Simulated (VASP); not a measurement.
Method: PBE GGA, VASP's PBE PAW potentials (set 64) (plane waves; VASP 6.6.1).

VASP input:

### INCAR
```
ALGO = Normal
EDIFF = 1E-6
ENCUT = 400
GGA = PE
ISIF = 2
ISMEAR = 0
LASPH = T
LCHARG = F
LMAXMIX = 4
LREAL = F
LWAVE = F
NELM = 100
PREC = Low
SIGMA = 0.05
SYSTEM = SrTe
```

File KPOINTS:
```
Automatic
0
G
  6 6 6
```

File POSCAR:
```
SrTe
1
    0.0000000000     3.3300000000     3.3300000000
    3.3300000000     0.0000000000     3.3300000000
    3.3300000000     3.3300000000     0.0000000000
Sr Te
1 1
Direct
  0.0000000000   0.0000000000   0.0000000000
  0.5000000000   0.5000000000   0.5000000000
```

POTCAR, in this order: Sr_sv Te (PBE.64 set). Program: vasp_std.

Output

File OSZICAR:
```
       N       E                     dE             d eps       ncg     rms          rms(c)
DAV:   1     0.566030005622E+02    0.56603E+02   -0.60643E+03   384   0.934E+02
DAV:   2    -0.470107362769E+01   -0.61304E+02   -0.57953E+02   472   0.181E+02
DAV:   3    -0.817868945440E+01   -0.34776E+01   -0.34544E+01   564   0.383E+01
DAV:   4    -0.835008225642E+01   -0.17139E+00   -0.17117E+00   572   0.745E+00
DAV:   5    -0.835161184857E+01   -0.15296E-02   -0.15295E-02   508   0.850E-01    0.153E+01
DAV:   6    -0.825555046501E+01    0.96061E-01   -0.18873E-01   472   0.252E+00    0.923E+00
DAV:   7    -0.825987958438E+01   -0.43291E-02   -0.21607E-01   520   0.305E+00    0.910E-01
DAV:   8    -0.825921224612E+01    0.66734E-03   -0.26636E-02   464   0.806E-01    0.283E-01
DAV:   9    -0.825947466162E+01   -0.26242E-03   -0.91840E-04   500   0.245E-01    0.881E-02
DAV:  10    -0.825966383977E+01   -0.18918E-03   -0.15489E-04   460   0.867E-02    0.208E-02
DAV:  11    -0.825968884320E+01   -0.25003E-04   -0.29263E-05   496   0.369E-02    0.261E-02
DAV:  12    -0.825968929557E+01   -0.45237E-06   -0.19427E-06   512   0.791E-03
   1 F= -.82596893E+01 E0= -.82596893E+01  d E =-.464857E-16
```

File OUTCAR:
```
------------------------ aborting loop because EDIFF is reached ----------------------------------------
  FORCE on cell =-STRESS in cart. coord.  units (eV):
  Direction    XX          YY          ZZ          XY          YZ          ZX
  --------------------------------------------------------------------------------------
  Total        0.4522272      0.4522272      0.4522272      0.0000000      0.0000000     -0.0000000
  in kB        9.8108041      9.8108041      9.8108041      0.0000000      0.0000000     -0.0000000
  external PRESSURE =       9.8108041 kB  Pullay stress =       0.0000000 kB
  volume of cell :       73.85
      direct lattice vectors                 reciprocal lattice vectors
     0.000000000  3.330000000  3.330000000    -0.150150150  0.150150150  0.150150150
     3.330000000  0.000000000  3.330000000     0.150150150 -0.150150150  0.150150150
     3.330000000  3.330000000  0.000000000     0.150150150  0.150150150 -0.150150150
 POSITION                                       TOTAL-FORCE (eV/Angst)
 -----------------------------------------------------------------------------------
      0.00000      0.00000      0.00000         0.000000      0.000000      0.000000
      3.33000      3.33000      3.33000        -0.000000     -0.000000     -0.000000
 -----------------------------------------------------------------------------------
    total drift:                               -0.000000     -0.000000     -0.000000
  FREE ENERGIE OF THE ION-ELECTRON SYSTEM (eV)
  ---------------------------------------------------
  free  energy   TOTEN  =        -8.2596892956 eV

  energy  without entropy=       -8.2596892956  energy(sigma->0) =       -8.25968930
```
(Selected blocks of OUTCAR.)

The compound is SrTe in the rock salt structure. The cell was not relaxed at this level. The run is one of a series of settings (PREC = Low against the base run), some of them coarse on purpose.
